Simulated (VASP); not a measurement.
These are LDA (Ceperley-Alder, Perdew-Zunger), VASP's LDA PAW potentials (set 64) (plane waves; VASP) values and carry that method's errors.

VASP ran on this input.

### POSCAR
```
FeSi
1.0
  4.1852033475   0.0000000000   0.0000000000
  0.0000000000   4.1852033475   0.0000000000
  0.0000000000   0.0000000000   4.1852033475
Fe Si
4 4
Cartesian
  3.5928901561   2.6849148651   1.5002884824
  1.5002884824   3.5928901561   2.6849148651
  0.5923131914   0.5923131914   0.5923131914
  2.6849148651   1.5002884824   3.5928901561
  0.6574145719   1.4351871019   2.7500162456
  2.7500162456   0.6574145719   1.4351871019
  3.5277887756   3.5277887756   3.5277887756
  1.4351871019   2.7500162456   0.6574145719
```

KPOINTS:
```
Automatic mesh
0
Gamma
5 5 5
0 0 0
```

**INCAR**
```
ALGO  =  Normal
EDIFF  =  1E-6
EDIFFG  =  -0.02
ENCUT  =  500
IBRION  =  2
ISIF  =  3
ISMEAR  =  0
LASPH  =  .True.
LCHARG  =  .False.
LMAXMIX  =  4
LREAL  =  .False.
LWAVE  =  .False.
NELM  =  100
NSW  =  40
PREC  =  Accurate
PSTRESS  =  450
SIGMA  =  0.05
SYSTEM  =  FeSi
```

POTCAR, in this order: Fe Si (LDA.64 set). Program: vasp_std.

What does the run give for the energy per atom (σ→0), pressure?

```yaml
energy per atom (σ→0): -8.158 eV/atom
pressure: 452.2 kbar
```

File OSZICAR:
```
...
DAV:   8    -0.653267749652E+02    0.52329E+00   -0.32905E+00   988   0.199E+01    0.240E+00
DAV:   9    -0.652759665595E+02    0.50808E-01   -0.20764E-01  1007   0.487E+00    0.904E-01
DAV:  10    -0.652660432476E+02    0.99233E-02   -0.84046E-03   980   0.822E-01    0.201E-01
DAV:  11    -0.652658373083E+02    0.20594E-03   -0.16935E-03  1007   0.466E-01    0.833E-02
DAV:  12    -0.652658172205E+02    0.20088E-04   -0.88211E-05   980   0.103E-01    0.317E-02
DAV:  13    -0.652658137427E+02    0.34778E-05   -0.25569E-05  1012   0.498E-02    0.134E-02
DAV:  14    -0.652658135021E+02    0.24061E-06   -0.12209E-06   484   0.147E-02
   1 F= -.44676037E+02 E0= -.44675631E+02  d E =-.446760E+02
```

The compound is FeSi in the B20 structure. It was relaxed first under an external pressure of 45 GPa. With PSTRESS set, F and E0 in the last line of OSZICAR include the pressure–volume term, so they are enthalpies; the energy per atom given above leaves that term out. The run is not spin-polarised, so no magnetic state was tried.
